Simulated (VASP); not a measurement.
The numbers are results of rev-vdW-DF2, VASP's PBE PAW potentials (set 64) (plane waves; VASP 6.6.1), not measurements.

The input files of a VASP run:

**POSCAR**
```
Sn
1
   -2.9477378518     2.9477378518     1.6052223339
    2.9477378518    -2.9477378518     1.6052223339
    2.9477378518     2.9477378518    -1.6052223339
Sn
2
Direct
  0.2500000000   0.7500000000   0.5000000000
  0.0000000000   0.0000000000   0.0000000000
```

File KPOINTS:
```
k-points along high-symmetry lines
11
Line-mode
Reciprocal
  0.000000   0.000000   0.000000 ! GAMMA
 -0.000000   0.000000   0.500000 ! X

 -0.000000   0.000000   0.500000 ! X
 -0.500000   0.500000   0.500000 ! M

 -0.500000   0.500000   0.500000 ! M
  0.000000   0.000000   0.000000 ! GAMMA

  0.000000   0.000000   0.000000 ! GAMMA
  0.324380   0.324380  -0.324380 ! Z

 -0.324380   0.675620   0.324380 ! Z_0
 -0.500000   0.500000   0.500000 ! M

 -0.000000   0.000000   0.500000 ! X
  0.250000   0.250000   0.250000 ! P

  0.250000   0.250000   0.250000 ! P
  0.000000   0.500000  -0.000000 ! N

  0.000000   0.500000  -0.000000 ! N
  0.000000   0.000000   0.000000 ! GAMMA
```

**INCAR**
```
# general
SYSTEM  =Sn
PREC    =Accurate
ENCUT   =520
LREAL   =F
LASPH   =T
ICHARG  =11

# electronic loop
EDIFF   =1E-7
NELM    =100
ALGO    =Normal
LMAXMIX =4

# smearing
ISMEAR  =0
SIGMA   =0.05

# functional
GGA     =MK
LUSE_VDW=T
AGGAC   =0.0
PARAM1  =0.1234568
PARAM2  =0.7114
ZAB_VDW =-1.8867

# output
LWAVE   =F
LCHARG  =F
LORBIT  =11
```

POTCAR, in this order: Sn_d (PBE.64 set). Program: vasp_std. Read from the step before: CHGCAR.

The run wrote:

OSZICAR:
```
       N       E                     dE             d eps       ncg     rms          rms(c)
DAV:   1     0.205945450820E+03    0.20595E+03   -0.15141E+04  3168   0.242E+03
DAV:   2     0.141071665910E+02   -0.19184E+03   -0.18964E+03  3178   0.447E+02
DAV:   3    -0.338711952766E+01   -0.17494E+02   -0.17270E+02  3682   0.140E+02
DAV:   4    -0.390224103301E+01   -0.51512E+00   -0.51368E+00  3594   0.258E+01
DAV:   5    -0.392264007760E+01   -0.20399E-01   -0.20398E-01  4316   0.469E+00
DAV:   6    -0.392317541017E+01   -0.53533E-03   -0.53533E-03  3758   0.617E-01
DAV:   7    -0.392320370960E+01   -0.28299E-04   -0.28300E-04  4476   0.120E-01
DAV:   8    -0.392320438597E+01   -0.67637E-06   -0.67652E-06  3806   0.158E-02
DAV:   9    -0.392320442603E+01   -0.40065E-07   -0.38958E-07  2640   0.286E-03
   1 F= -.39232044E+01 E0= -.39227433E+01  d E =-.922279E-03
```

**OUTCAR**
```
 val. band max:        7.6646113037   @ k =   0.0000   0.0000   0.4500

 cond. band min:       7.8198185896   @ k =   0.1622   0.1622  -0.1622



 k-point     1 :       0.0000    0.0000    0.0000
  band No.  band energies     occupation
      1     -14.0374      2.00000
      2     -13.9631      2.00000
      3     -13.9177      2.00000
      4     -13.9113      2.00000
      5     -13.7725      2.00000
      6     -13.7725      2.00000
      7     -13.7625      2.00000
      8     -13.7625      2.00000
      9     -13.6789      2.00000
     10     -13.5780      2.00000
     11      -3.4172      2.00000
     12       3.7132      2.00000
     13       5.6272      2.00000
     14       5.6272      2.00000
     15      10.6793      0.00000
     16      13.5478      0.00000
     17      13.5478      0.00000
     18      14.1184      0.00000

 k-point     2 :       0.0000    0.0000    0.0500
  band No.  band energies     occupation
      1     -14.0355      2.00000
      2     -13.9634      2.00000
      3     -13.9161      2.00000
      4     -13.9126      2.00000
      5     -13.7734      2.00000
      6     -13.7714      2.00000
      7     -13.7620      2.00000
      8     -13.7618      2.00000
      9     -13.6800      2.00000
     10     -13.5800      2.00000
     11      -3.3953      2.00000
     12       3.5215      2.00000
     13       5.6533      2.00000
     14       5.7787      2.00000
     15      10.7801      0.00000
     16      13.2961      0.00000
     17      13.4194      0.00000
     18      14.1821      0.00000

 k-point     3 :       0.0000    0.0000    0.1000
  band No.  band energies     occupation
      1     -14.0297      2.00000
      2     -13.9644      2.00000
      3     -13.9163      2.00000
      4     -13.9113      2.00000
      5     -13.7762      2.00000
      6     -13.7683      2.00000
      7     -13.7605      2.00000
      8     -13.7596      2.00000
      9     -13.6834      2.00000
     10     -13.5858      2.00000
...
```

The density is held fixed in this step, so its total energy and stress have no physical meaning. Unless said otherwise, spin-orbit coupling is left out, though it shifts the bands of the heavy elements here.

The compound is Sn in the beta structure. It was relaxed first. It is a metal here: bands 13 and 14 cross the Fermi level, so the "val. band max" and "cond. band min" in the OUTCAR are only the highest filled and lowest empty levels among the sampled k-points, and their difference is no band gap.
